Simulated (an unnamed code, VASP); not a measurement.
# MoS2 (armchair MoS2 ribbon N=9 bare edges) in two plane-wave programs, part 2 of 3

Aim: how closely do two programs agree when they are given the same cell, functional and k mesh? Of the first pair: The structure shown is the start of the unnamed-code relaxation below; VASP solves that cell, so the two are compared at the walk's first step.

VASP 6.6.1 and the unnamed code.

So far: The structure; the unnamed code: relaxation, PBE.

## Step 3: VASP: single point, PBE, start cell, pair 1

Level of this step: PBE, zero-moment start; plane waves and PAW (Mo_sv, S) (VASP).

The same cell, functional, mesh and smearing now go to VASP, with its own data sets.

Lines of VASP's logs that name or quote its potential files are left out.

Contents of INCAR:

```
SYSTEM = MoS2
PREC = Accurate
ENCUT = 400
EDIFF = 1E-06
NELM = 200
ISMEAR = -1
SIGMA = 0.05
LREAL = .FALSE.
ALGO = Normal
GGA = PE
NBANDS = 136
ISPIN = 2
MAGMOM = 0 0 0 0 0 -0 0 0 -0 -0 -0 0 0 -0 -0 0 0 -0 -0 -0 -0 -0 -0 -0 -0 -0 -0
LASPH = .TRUE.
LMAXMIX = 4
LORBIT = 11
LWAVE = .FALSE.
LCHARG = .FALSE.
ISIF = 2
GGA_COMPAT = .FALSE.
KPAR = 4
```

Contents of POSCAR:

```
MoS2
1.0
   19.7200000000      0.0000000000      0.0000000000
    0.0000000000     10.1200000000      0.0000000000
    0.0000000000      0.0000000000      5.2577765786
Mo S
9 18
Direct
    0.1859678499      0.5000000000      0.0218871986
    0.3382097870      0.5000000000      0.9943353282
    0.5000000000      0.5000000000      0.0011392648
    0.6617902130      0.5000000000      0.9943353282
    0.8140321501      0.5000000000      0.0218871986
    0.2534391481      0.5000000000      0.5083899934
    0.4194073022      0.5000000000      0.4995647800
    0.5805926978      0.5000000000      0.4995647800
    0.7465608519      0.5000000000      0.5083899934
    0.1728927485      0.6536566206      0.3242478973
    0.1728927485      0.3463433794      0.3242478973
    0.3366269777      0.6515640316      0.3343753721
    0.3366269777      0.3484359684      0.3343753721
    0.5000000000      0.6553076087      0.3339371641
    0.5000000000      0.3446923913      0.3339371641
    0.6633730223      0.6515640316      0.3343753721
    0.6633730223      0.3484359684      0.3343753721
    0.8271072515      0.6536566206      0.3242478973
    0.8271072515      0.3463433794      0.3242478973
    0.2583421400      0.6579226285      0.8286846987
    0.2583421400      0.3420773715      0.8286846987
    0.4194590264      0.6546645257      0.8333501689
    0.4194590264      0.3453354743      0.8333501689
    0.5805409736      0.6546645257      0.8333501689
    0.5805409736      0.3453354743      0.8333501689
    0.7416578600      0.6579226285      0.8286846987
    0.7416578600      0.3420773715      0.8286846987
```

Contents of KPOINTS:

```
Automatic mesh
0
Gamma
1 1 12
0 0 0
```

Potentials, in the order of the species: Mo_sv and S (PBE family, release 64).

Launch:

```
$ mpirun -np 4 vasp_std
```

Numbers of over 12 decimals in the logs are rounded to 6 here.

Log:

```text
[banner, memory and clock lines left out]
running    4 mpi-ranks, on    1 nodes
 distrk:  each k-point on    1 cores,    4 groups
 distr:  one band on    1 cores,    1 groups

 POSCAR found type information on POSCAR MoS
 POSCAR found :  2 types and      27 ions
|                                                                             |
|               ----> ADVICE to this user running VASP <----                  |
|                                                                             |
|     You have a (more or less) 'large supercell' and for larger cells it     |
|     might be more efficient to use real-space projection operators.         |
|     Therefore, try LREAL= Auto in the INCAR file.                           |
|     Mind: For very accurate calculation, you might also keep the            |
|     reciprocal projection scheme (i.e. LREAL=.FALSE.).                      |
|                                                                             |

 LDA part: xc-table for (Slater+PW92), standard interpolation
 POSCAR, INCAR and KPOINTS ok, starting setup
 FFT: planning ... GRIDC
 FFT: planning ... GRID_SOFT
 FFT: planning ... GRID
 WAVECAR not read
 entering main loop
       N       E                     dE             d eps       ncg     rms          rms(c)
DAV:   1     0.173944236614E+04    0.17394E+04   -0.11172E+05  4912   0.120E+03
DAV:   2    -0.492386789687E+02   -0.17887E+04   -0.17454E+04  4888   0.310E+02
DAV:   3    -0.196454226498E+03   -0.14722E+03   -0.14512E+03  4312   0.808E+01
DAV:   4    -0.203374258948E+03   -0.69200E+01   -0.68759E+01  5096   0.158E+01
DAV:   5    -0.203553401037E+03   -0.17914E+00   -0.17869E+00  4920   0.273E+00    0.760E+01
DAV:   6    -0.192682669221E+03    0.10871E+02   -0.10556E+02  4192   0.270E+01    0.306E+01
DAV:   7    -0.195015375681E+03   -0.23327E+01   -0.91602E+01  4024   0.247E+01    0.228E+01
DAV:   8    -0.189116749704E+03    0.58986E+01   -0.22702E+01  4312   0.125E+01    0.112E+01
DAV:   9    -0.188174634472E+03    0.94212E+00   -0.68116E+00  4968   0.699E+00    0.453E+00
DAV:  10    -0.188159863048E+03    0.14771E-01   -0.82853E-01  4624   0.280E+00    0.283E+00
DAV:  11    -0.188125776217E+03    0.34087E-01   -0.20097E-01  4744   0.137E+00    0.143E+00
DAV:  12    -0.188124806919E+03    0.96930E-03   -0.68751E-02  4896   0.932E-01    0.911E-01
DAV:  13    -0.188118666029E+03    0.61409E-02   -0.31772E-02  5056   0.735E-01    0.476E-01
DAV:  14    -0.188118363806E+03    0.30222E-03   -0.39631E-03  4696   0.204E-01    0.279E-01
[...]
DAV:  20    -0.188120833636E+03   -0.88160E-04   -0.27513E-05  4936   0.174E-02    0.214E-02
DAV:  21    -0.188120861140E+03   -0.27504E-04   -0.43361E-06  3720   0.688E-03    0.130E-02
DAV:  22    -0.188120907217E+03   -0.46077E-04   -0.46846E-06  3616   0.562E-03    0.383E-03
DAV:  23    -0.188120930677E+03   -0.23460E-04   -0.14815E-06  3080   0.290E-03    0.364E-03
DAV:  24    -0.188120942678E+03   -0.12001E-04   -0.56806E-07  2752   0.139E-03    0.270E-03
DAV:  25    -0.188120954410E+03   -0.11732E-04   -0.15043E-06  3008   0.165E-03    0.152E-03
DAV:  26    -0.188120955526E+03   -0.11168E-05   -0.14424E-07  2736   0.857E-04    0.114E-03
DAV:  27    -0.188120955864E+03   -0.33732E-06   -0.80317E-08  2280   0.533E-04
   1 F= -.18812096E+03 E0= -.18811874E+03  d E =-.443731E-02  mag=     0.0000
```

Hardware: 4 MPI ranks of AMD EPYC 7R43 (Zen 3), shared host.

OUTCAR, selected parts (step 3):

```text
ion  position               nearest neighbor table
   1  0.186  0.500  0.022-  10 2.24  11 2.24  20 2.37  21 2.37   6 2.88   2 3.01   6 3.01
   2  0.338  0.500  0.994-  12 2.36  13 2.36  22 2.39  23 2.39  20 2.41  21 2.41   1 3.01   6 3.05
                             7 3.05   7 3.10   6 3.18   3 3.19
   3  0.500  0.500  0.001-  14 2.35  15 2.35  22 2.40  23 2.40  24 2.40  25 2.40   7 3.06   8 3.06
                             7 3.08   8 3.08   2 3.19   4 3.19
   4  0.662  0.500  0.994-  16 2.36  17 2.36  24 2.39  25 2.39  26 2.41  27 2.41   5 3.01   9 3.05
                             8 3.05   8 3.10   9 3.18   3 3.19
   5  0.814  0.500  0.022-  18 2.24  19 2.24  26 2.37  27 2.37   9 2.88   4 3.01   9 3.01
   6  0.253  0.500  0.508-  20 2.32  21 2.32  10 2.42  11 2.42  12 2.43  13 2.43   1 2.88   1 3.01
                             2 3.05   2 3.18   7 3.27
   7  0.419  0.500  0.500-  22 2.35  23 2.35  14 2.40  15 2.40  12 2.40  13 2.40   2 3.05   3 3.06
                             3 3.08   2 3.10   8 3.18   6 3.27
   8  0.581  0.500  0.500-  24 2.35  25 2.35  14 2.40  15 2.40  16 2.40  17 2.40   4 3.05   3 3.06
                             3 3.08   4 3.10   7 3.18   9 3.27
   9  0.747  0.500  0.508-  26 2.32  27 2.32  18 2.42  19 2.42  16 2.43  17 2.43   5 2.88   5 3.01
                             4 3.05   4 3.18   8 3.27
  10  0.173  0.654  0.324-   1 2.24   6 2.42
  11  0.173  0.346  0.324-   1 2.24   6 2.42
  12  0.337  0.652  0.334-   2 2.36   7 2.40   6 2.43
  13  0.337  0.348  0.334-   2 2.36   7 2.40   6 2.43
  14  0.500  0.655  0.334-   3 2.35   7 2.40   8 2.40
  15  0.500  0.345  0.334-   3 2.35   7 2.40   8 2.40
  16  0.663  0.652  0.334-   4 2.36   8 2.40   9 2.43
  17  0.663  0.348  0.334-   4 2.36   8 2.40   9 2.43
  18  0.827  0.654  0.324-   5 2.24   9 2.42
  19  0.827  0.346  0.324-   5 2.24   9 2.42
  20  0.258  0.658  0.829-   6 2.32   1 2.37   2 2.41
  21  0.258  0.342  0.829-   6 2.32   1 2.37   2 2.41
  22  0.419  0.655  0.833-   7 2.35   2 2.39   3 2.40
  23  0.419  0.345  0.833-   7 2.35   2 2.39   3 2.40
  24  0.581  0.655  0.833-   8 2.35   4 2.39   3 2.40
  25  0.581  0.345  0.833-   8 2.35   4 2.39   3 2.40
  26  0.742  0.658  0.829-   9 2.32   5 2.37   4 2.41
  27  0.742  0.342  0.829-   9 2.32   5 2.37   4 2.41

  LATTYP: Found a simple orthorhombic cell.
 ALAT       =     5.2577765786
 B/A-ratio  =     1.9247679791
 C/A-ratio  =     3.7506348368

 Subroutine GETGRP returns: Found  4 space group operations
 (whereof  4 operations were pure point group operations)

The static configuration has the point symmetry C_2v.

 Found      7 irreducible k-points:

   k-points           NKPTS =      7   k-points in BZ     NKDIM =      7   number of bands    NBANDS=    136

   dimension x,y,z NGX =   140 NGY =   70 NGZ =   36
   dimension x,y,z NGXF=   280 NGYF=  140 NGZF=   72

   ENCUT  =  400.0 eV  29.40 Ry    5.42 a.u.  32.16 16.50  8.57*2*pi/ulx,y,z

   NELECT =     234.0000    total number of electrons

 k-points in reciprocal lattice and weights: Automatic mesh
   0.00000000  0.00000000  0.00000000       0.083
   0.00000000  0.00000000  0.08333333       0.167
   0.00000000  0.00000000  0.16666667       0.167
   0.00000000  0.00000000  0.25000000       0.167
   0.00000000  0.00000000  0.33333333       0.167
   0.00000000  0.00000000  0.41666667       0.167
   0.00000000  0.00000000  0.50000000       0.083

 average (electrostatic) potential at core
       1 -81.6348       2 -81.4940       3 -81.4178       4 -81.4940       5 -81.6348
       6 -81.3418       7 -81.4118       8 -81.4118       9 -81.3418      10 -90.6088
      11 -90.6088      12 -91.1821      13 -91.1821      14 -91.2367      15 -91.2367
      16 -91.1821      17 -91.1821      18 -90.6088      19 -90.6088      20 -91.3048
      21 -91.3048      22 -91.2731      23 -91.2731      24 -91.2731      25 -91.2731
      26 -91.3048      27 -91.3048

 E-fermi :   0.6141

 spin component 1
 k-point     1 :       0.0000    0.0000    0.0000
  band No.  band energies     occupation
    ...
    113      -0.0936      1.00000
    114      -0.0056      1.00000
    115      -0.0029      1.00000
    116       0.2895      0.99849
    117       0.4001      0.98635
    118       0.8543      0.00814
    119       0.9115      0.00260
    120       0.9848      0.00060
    121       0.9925      0.00052
    122       1.8873      0.00000
    ...

 k-point     2 :       0.0000    0.0000    0.0833
  band No.  band energies     occupation
    ...
    113      -0.1384      1.00000
    114      -0.0093      1.00000
    115       0.0039      0.99999
    116       0.2783      0.99879
    117       0.3725      0.99209
    118       0.8956      0.00358
    119       0.9502      0.00120
    120       0.9758      0.00072
    121       0.9880      0.00056
    122       1.9126      0.00000
    ...

 k-point     3 :       0.0000    0.0000    0.1667
  band No.  band energies     occupation
    ...
    113      -0.2168      1.00000
[...]
119       0.9687      0.00083
    120       1.1808      0.00001
    121       1.2224      0.00001
    122       1.8205      0.00000
    ...

 k-point     5 :       0.0000    0.0000    0.3333
  band No.  band energies     occupation
    ...
    113      -0.3710      1.00000
    114       0.0088      0.99999
    115       0.0160      0.99999
    116       0.1388      0.99993
    117       0.1425      0.99992
    118       0.9666      0.00087
    119       0.9732      0.00076
    120       1.3295      0.00000
    121       1.3633      0.00000
    122       1.7171      0.00000
    ...

 k-point     6 :       0.0000    0.0000    0.4167
  band No.  band energies     occupation
    ...
    113      -0.4837      1.00000
    114      -0.0035      1.00000
    115       0.0222      0.99999
    116       0.1137      0.99995
    117       0.1208      0.99995
    118       0.9672      0.00086
    119       0.9949      0.00049
    120       1.4255      0.00000
    121       1.4564      0.00000
    122       1.6092      0.00000
    ...

 spin component 2
 k-point     1 :       0.0000    0.0000    0.0000
  band No.  band energies     occupation
    ...
    113      -0.0936      1.00000
    114      -0.0056      1.00000
    115      -0.0029      1.00000
    116       0.2895      0.99849
    117       0.4001      0.98635
    118       0.8543      0.00814
    119       0.9115      0.00260
    120       0.9848      0.00060
    121       0.9925      0.00052
    122       1.8873      0.00000
    ...

  Total        9.1475914     12.2193178     31.2886703      0.0000000      0.0000000      0.0000000
  in kB       13.9677929     18.6581247     47.7758188      0.0000000      0.0000000      0.0000000
  external PRESSURE =      26.8005788 kB  Pullay stress =       0.0000000 kB

  energy-cutoff  :      400.00
  volume of cell :     1049.28
      direct lattice vectors                 reciprocal lattice vectors
    19.720000000  0.000000000  0.000000000     0.050709939  0.000000000  0.000000000
     0.000000000 10.120000000  0.000000000     0.000000000  0.098814229  0.000000000
     0.000000000  0.000000000  5.257776579     0.000000000  0.000000000  0.190194464

 POSITION                                       TOTAL-FORCE (eV/Angst)
 -----------------------------------------------------------------------------------
      3.66729      5.06000      0.11508        -0.362744      0.000000     -1.069244
      6.66950      5.06000      5.22799         0.040083      0.000000     -0.335843
      9.86000      5.06000      0.00599         0.000000      0.000000     -0.379895
     13.05050      5.06000      5.22799        -0.040083      0.000000     -0.335843
     16.05271      5.06000      0.11508         0.362744      0.000000     -1.069244
      4.99782      5.06000      2.67300         0.134383      0.000000     -0.210817
      8.27071      5.06000      2.62660        -0.018573      0.000000     -0.336778
     11.44929      5.06000      2.62660         0.018573      0.000000     -0.336778
     14.72218      5.06000      2.67300        -0.134383      0.000000     -0.210817
      3.40945      6.61501      1.70482        -0.363897      0.578713      0.461301
      3.40945      3.50499      1.70482        -0.363897     -0.578713      0.461301
      6.63828      6.59383      1.75807        -0.000656      0.419965      0.183004
      6.63828      3.52617      1.75807        -0.000656     -0.419965      0.183004
      9.86000      6.63171      1.75577         0.000000      0.414147      0.170933
      9.86000      3.48829      1.75577         0.000000     -0.414147      0.170933
     13.08172      6.59383      1.75807         0.000656      0.419965      0.183004
     13.08172      3.52617      1.75807         0.000656     -0.419965      0.183004
     16.31055      6.61501      1.70482         0.363897      0.578713      0.461301
     16.31055      3.50499      1.70482         0.363897     -0.578713      0.461301
      5.09451      6.65818      4.35704         0.122570      0.472355      0.160375
      5.09451      3.46182      4.35704         0.122570     -0.472355      0.160375
      8.27173      6.62521      4.38157        -0.025898      0.416760      0.181169
      8.27173      3.49479      4.38157        -0.025898     -0.416760      0.181169
     11.44827      6.62521      4.38157         0.025898      0.416760      0.181169
     11.44827      3.49479      4.38157         0.025898     -0.416760      0.181169
     14.62549      6.65818      4.35704        -0.122570      0.472355      0.160375
     14.62549      3.46182      4.35704        -0.122570     -0.472355      0.160375
 -----------------------------------------------------------------------------------
    total drift:                               -0.000000      0.000000     -0.000755

  FREE ENERGIE OF THE ION-ELECTRON SYSTEM (eV)
  ---------------------------------------------------
  free  energy   TOTEN  =      -188.1209558637 eV

  energy  without entropy=     -188.1165185564  energy(sigma->0) =     -188.11873721

 total charge
# of ion       s       p       d       tot
------------------------------------------
    1        2.311   6.186   3.998  12.495
    2        2.302   6.237   4.000  12.539
    3        2.302   6.240   4.010  12.552
    4        2.302   6.237   4.000  12.539
    5        2.311   6.186   3.998  12.495
    6        2.303   6.231   3.989  12.523
    7        2.301   6.237   4.004  12.542
    8        2.301   6.237   4.004  12.542
    9        2.303   6.231   3.989  12.523
   10        1.360   2.354   0.000   3.714
   11        1.360   2.354   0.000   3.714
   12        1.365   2.350   0.000   3.715
   13        1.365   2.350   0.000   3.715
   14        1.365   2.354   0.000   3.718
   15        1.365   2.354   0.000   3.718
   16        1.365   2.350   0.000   3.715
   17        1.365   2.350   0.000   3.715
   18        1.360   2.354   0.000   3.714
   19        1.360   2.354   0.000   3.714
   20        1.367   2.352   0.000   3.719
   21        1.367   2.352   0.000   3.719
   22        1.365   2.352   0.000   3.717
   23        1.365   2.352   0.000   3.717
   24        1.365   2.352   0.000   3.717
   25        1.365   2.352   0.000   3.717
   26        1.367   2.352   0.000   3.719
   27        1.367   2.352   0.000   3.719
--------------------------------------------------
tot         45.297  98.359  35.992 179.648

 magnetization (x)
# of ion       s       p       d       tot
------------------------------------------
    1        0.000   0.000   0.000   0.000
    2        0.000   0.000  -0.000  -0.000
    3       -0.000  -0.000  -0.000  -0.000
    4        0.000   0.000  -0.000  -0.000
    5        0.000   0.000   0.000   0.000
    6       -0.000  -0.000  -0.000  -0.000
    7        0.000   0.000   0.000   0.000
    8        0.000   0.000   0.000   0.000
    9       -0.000  -0.000  -0.000  -0.000
   10        0.000   0.000   0.000   0.000
   11        0.000   0.000   0.000   0.000
   12        0.000   0.000   0.000   0.000
   13        0.000   0.000   0.000   0.000
   14        0.000   0.000   0.000   0.000
   15        0.000   0.000   0.000   0.000
   16        0.000   0.000   0.000   0.000
   17        0.000   0.000   0.000   0.000
   18        0.000   0.000   0.000   0.000
   19        0.000   0.000   0.000   0.000
   20        0.000   0.000   0.000   0.000
   21        0.000   0.000   0.000   0.000
   22        0.000   0.000   0.000   0.000
   23        0.000   0.000   0.000   0.000
   24        0.000   0.000   0.000   0.000
   25        0.000   0.000   0.000   0.000
   26        0.000   0.000   0.000   0.000
   27        0.000   0.000   0.000   0.000
--------------------------------------------------
tot          0.000   0.000  -0.000   0.000

[... 2 further parts left out ...]
```

This run allows spin, but its moments start at zero, where symmetry between the spins tends to hold them, although Mo can carry a moment.

## Step 4: Comparison

Known differences besides the potentials themselves: the cutoff is 420 eV in the unnamed code and 400 eV in VASP. Total energies have different zeros and are not compared.

Forces on 7 of the 27 atoms, those with the largest forces and the largest differences (eV/Å; atoms numbered as in POSCAR):

| atom | unnamed code x, y, z | VASP x, y, z |
| --- | --- | --- |
| Mo1 | -0.350, 0.000, -1.086 | -0.363, 0.000, -1.069 |
| Mo5 | 0.350, 0.000, -1.086 | 0.363, 0.000, -1.069 |
| S10 | -0.368, 0.592, 0.471 | -0.364, 0.579, 0.461 |
| S11 | -0.368, -0.592, 0.471 | -0.364, -0.579, 0.461 |
| S18 | 0.368, 0.592, 0.471 | 0.364, 0.579, 0.461 |
| S19 | 0.368, -0.592, 0.471 | 0.364, -0.579, 0.461 |
| S21 | 0.119, -0.483, 0.162 | 0.123, -0.472, 0.160 |

The forces differ by 7.0 meV/Å r.m.s., which is 2.1 % of the r.m.s. force of 0.336 eV/Å (both taken over all components). Moments aren't recorded for both runs of this pair, so they may hold unlike magnetic states.

## Step 5: unnamed code: relaxation, PBE

This run makes the geometry at which the two programs are then compared.

The structure compared here is the end of the unnamed-code relaxation.

This is the run of step 2 again, met here at its other cell.

(Part 2 of 3 ends here.)

[Lines on the potential files, build, host, timing and source positions are cut from VASP's logs without a mark.]

[Logs are printed without paths, hosts, clocks, repeated set-up lines and the standing remarks that a program may print on its own settings, such as how far it seeks lower states.]

[Hosts, paths, dates, database ids (printed as entryN), source tags and the programs' standing remarks are cut or masked in the printed files.]

[VASP runs that did not converge can be left out without a line of their own.]
